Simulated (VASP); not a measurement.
Calculation: PBE GGA, VASP's PBE PAW potentials (set 64) (plane waves; VASP).

A VASP calculation is set up with these files.

### KPOINTS
```
Automatic mesh
0
Gamma
10 10 4
0 0 0
```

### POSCAR
```
C
1.0
  1.2093491739  -2.0946527642   0.0000000000
  1.2093491739   2.0946527642   0.0000000000
  0.0000000000   0.0000000000   5.4249502689
C
4
direct
  0.0000000000   0.0000000000   0.2500000000
  0.0000000000   0.0000000000   0.7500000000
  0.3333330000   0.6666670000   0.2500000000
  0.6666670000   0.3333330000   0.7500000000
```

**INCAR**
```
# general
SYSTEM =C
PREC   =Accurate
ENCUT  =620   # plane-wave cut-off (eV)
LREAL  =.False.   # projection in real space or not
LASPH  =.True.   # aspherical one-centre terms

# electronic loop
EDIFF  =1E-6   # SCF stop (eV)
NELM   =100   # most electronic steps
ALGO   =Normal   # blocked Davidson

# smearing
ISMEAR =0
SIGMA  =0.05   # width (eV)

# functional
GGA    =PE

# ions
IBRION =2
NSW    =40   # most ionic steps
ISIF   =3   # ions, shape and volume
EDIFFG =-0.02
PSTRESS=450

# output
LWAVE  =.False.
LCHARG =.False.
```

POTCAR, in this order: C (PBE.64 set). Program: vasp_std.

What VASP printed:

OSZICAR:
```
       N       E                     dE             d eps       ncg     rms          rms(c)
DAV:   1     0.479552361392E+02    0.47955E+02   -0.96396E+03  1016   0.146E+03
DAV:   2    -0.355461365514E+02   -0.83501E+02   -0.76827E+02  1440   0.244E+02
DAV:   3    -0.387518718838E+02   -0.32057E+01   -0.31779E+01  1268   0.467E+01
DAV:   4    -0.387815605674E+02   -0.29689E-01   -0.29659E-01  1216   0.530E+00
DAV:   5    -0.387820040451E+02   -0.44348E-03   -0.44343E-03  1252   0.629E-01    0.957E+00
DAV:   6    -0.368297503025E+02    0.19523E+01   -0.18623E+00  1136   0.100E+01    0.562E+00
DAV:   7    -0.362261425111E+02    0.60361E+00   -0.18844E+00  1184   0.102E+01    0.153E+00
DAV:   8    -0.362301639634E+02   -0.40215E-02   -0.38764E-02  1164   0.144E+00    0.810E-02
DAV:   9    -0.362303111223E+02   -0.14716E-03   -0.45896E-04  1252   0.205E-01    0.465E-02
DAV:  10    -0.362303845565E+02   -0.73434E-04   -0.60887E-05  1204   0.731E-02    0.139E-02
DAV:  11    -0.362303869337E+02   -0.23772E-05   -0.47657E-06  1256   0.217E-02    0.175E-03
DAV:  12    -0.362303868774E+02    0.56336E-07   -0.20713E-07   820   0.459E-03
   1 F= -.28510847E+02 E0= -.28510839E+02  d E =-.285108E+02
       N       E                     dE             d eps       ncg     rms          rms(c)
DAV:   1    -0.355380243970E+02    0.69236E+00   -0.55276E+00  1080   0.245E+01    0.219E+00
DAV:   2    -0.354606487424E+02    0.77376E-01   -0.12137E-01  1184   0.294E+00    0.121E+00
DAV:   3    -0.354323988505E+02    0.28250E-01   -0.72335E-02  1096   0.203E+00    0.174E-01
DAV:   4    -0.354323240908E+02    0.74760E-04   -0.92241E-04  1236   0.268E-01    0.127E-01
DAV:   5    -0.354322077008E+02    0.11639E-03   -0.74856E-05  1168   0.973E-02    0.116E-02
DAV:   6    -0.354322084288E+02   -0.72805E-06   -0.36879E-06  1184   0.168E-02
   2 F= -.28406723E+02 E0= -.28406661E+02  d E =0.104124E+00
       N       E                     dE             d eps       ncg     rms          rms(c)
DAV:   1    -0.360678673085E+02   -0.63566E+00   -0.22106E+00  1088   0.150E+01    0.139E+00
DAV:   2    -0.360358455279E+02    0.32022E-01   -0.44125E-02  1164   0.179E+00    0.773E-01
DAV:   3    -0.360238815284E+02    0.11964E-01   -0.31517E-02  1120   0.131E+00    0.105E-01
DAV:   4    -0.360238386164E+02    0.42912E-04   -0.39934E-04  1212   0.173E-01    0.714E-02
DAV:   5    -0.360237784987E+02    0.60118E-04   -0.28438E-05  1144   0.622E-02    0.505E-03
DAV:   6    -0.360237782106E+02    0.28810E-06   -0.52227E-07   852   0.671E-03
   3 F= -.28554129E+02 E0= -.28554112E+02  d E =-.432820E-01
       N       E                     dE             d eps       ncg     rms          rms(c)
DAV:   1    -0.360003038994E+02    0.23475E-01   -0.46398E+00  1008   0.187E+01    0.146E+00
DAV:   2    -0.359228696435E+02    0.77434E-01   -0.98697E-02  1176   0.263E+00    0.787E-01
DAV:   3    -0.358913883354E+02    0.31481E-01   -0.91711E-02  1160   0.226E+00    0.202E-01
DAV:   4    -0.358913542118E+02    0.34124E-04   -0.13179E-03  1196   0.322E-01    0.163E-01
DAV:   5    -0.358911889795E+02    0.16523E-03   -0.32585E-04  1152   0.168E-01    0.136E-02
DAV:   6    -0.358911888557E+02    0.12385E-06   -0.78656E-06  1216   0.252E-02
   4 F= -.28595850E+02 E0= -.28595429E+02  d E =-.417210E-01
       N       E                     dE             d eps       ncg     rms          rms(c)
DAV:   1    -0.358434593912E+02    0.47730E-01   -0.75786E-01  1008   0.750E+00    0.592E-01
DAV:   2    -0.358307426611E+02    0.12717E-01   -0.15724E-02  1176   0.106E+00    0.320E-01
DAV:   3    -0.358255519795E+02    0.51907E-02   -0.15087E-02  1156   0.920E-01    0.820E-02
DAV:   4    -0.358255644338E+02   -0.12454E-04   -0.20482E-04  1200   0.132E-01    0.811E-02
DAV:   5    -0.358255417957E+02    0.22638E-04   -0.27493E-05  1244   0.466E-02    0.487E-02
DAV:   6    -0.358255080380E+02    0.33758E-04   -0.18001E-04  1100   0.106E-01    0.554E-02
DAV:   7    -0.358255149581E+02   -0.69201E-05   -0.67998E-06  1228   0.254E-02    0.361E-02
DAV:   8    -0.358255183772E+02   -0.34190E-05   -0.10825E-05  1068   0.281E-02    0.248E-03
DAV:   9    -0.358255210471E+02   -0.26700E-05   -0.22277E-06   876   0.130E-02    0.108E-02
DAV:  10    -0.358255194140E+02    0.16331E-05   -0.69471E-07   548   0.694E-03    0.363E-03
DAV:  11    -0.358255191396E+02    0.27434E-06   -0.76942E-08   552   0.283E-03
   5 F= -.28600068E+02 E0= -.28599756E+02  d E =-.459397E-01
```

OUTCAR:
```
------------------------ aborting loop because EDIFF is reached ----------------------------------------
  FORCE on cell =-STRESS in cart. coord.  units (eV):
  Direction    XX          YY          ZZ          XY          YZ          ZX
  --------------------------------------------------------------------------------------
  Total        7.2051706      7.2051572      7.1915373      0.0000000      0.0000000      0.0000000
  in kB      448.7369435    448.7361083    447.8878623      0.0000000      0.0000000      0.0000000
  external PRESSURE =      -1.5463620 kB  Pullay stress =     450.0000000 kB
  volume of cell :       25.73
      direct lattice vectors                 reciprocal lattice vectors
     1.201021652 -2.080228586 -0.000000000     0.416312228 -0.240358201 -0.000000000
     1.201021652  2.080228586  0.000000000     0.416312228  0.240358201 -0.000000000
     0.000000000  0.000000000  5.148386361    -0.000000000 -0.000000000  0.194235617
 POSITION                                       TOTAL-FORCE (eV/Angst)
 -----------------------------------------------------------------------------------
      0.00000      0.00000      1.28710        -0.000000     -0.000000     -0.000000
      0.00000      0.00000      3.86129         0.000000      0.000000      0.000000
      1.20102      0.69341      1.28710        -0.000000      0.000000     -0.000000
      1.20102     -0.69341      3.86129         0.000000     -0.000000      0.000000
 -----------------------------------------------------------------------------------
    total drift:                                0.000000     -0.000000      0.000000
  FREE ENERGIE OF THE ION-ELECTRON SYSTEM (eV)
  ---------------------------------------------------
  free  energy   TOTEN  =       -35.8255191396 eV

  energy  without entropy=      -35.8248953367  energy(sigma->0) =      -35.82520724
  enthalpy is  TOTEN    =       -28.6000682271 eV   P V=        7.2254509125

 reached required accuracy - stopping structural energy minimisation
```
(Selected blocks of OUTCAR.)

CONTCAR:
```
C
   1.00000000000000
     1.2010216516214238   -2.0802285857157665   -0.0000000000000000
     1.2010216516214238    2.0802285857157665    0.0000000000000000
     0.0000000000000000    0.0000000000000000    5.1483863607486651
  C
     4
Direct
     0.0000000000000000    0.0000000000000000    0.2500000000000000
     0.0000000000000000    0.0000000000000000    0.7500000000000000
     0.3333330000000032    0.6666669999999968    0.2500000000000000
     0.6666669999999968    0.3333330000000032    0.7500000000000000
```

Energy and stress use the plane-wave basis of the starting cell. Without a dispersion term in the relaxation, distances and binding between the weakly bound layers, chains or molecules are unreliable, and so is what depends on them.

The compound is C in the graphite structure. This run relaxes it under an external pressure of 45 GPa. Symmetry was kept, so distortions that lower it aren't found.
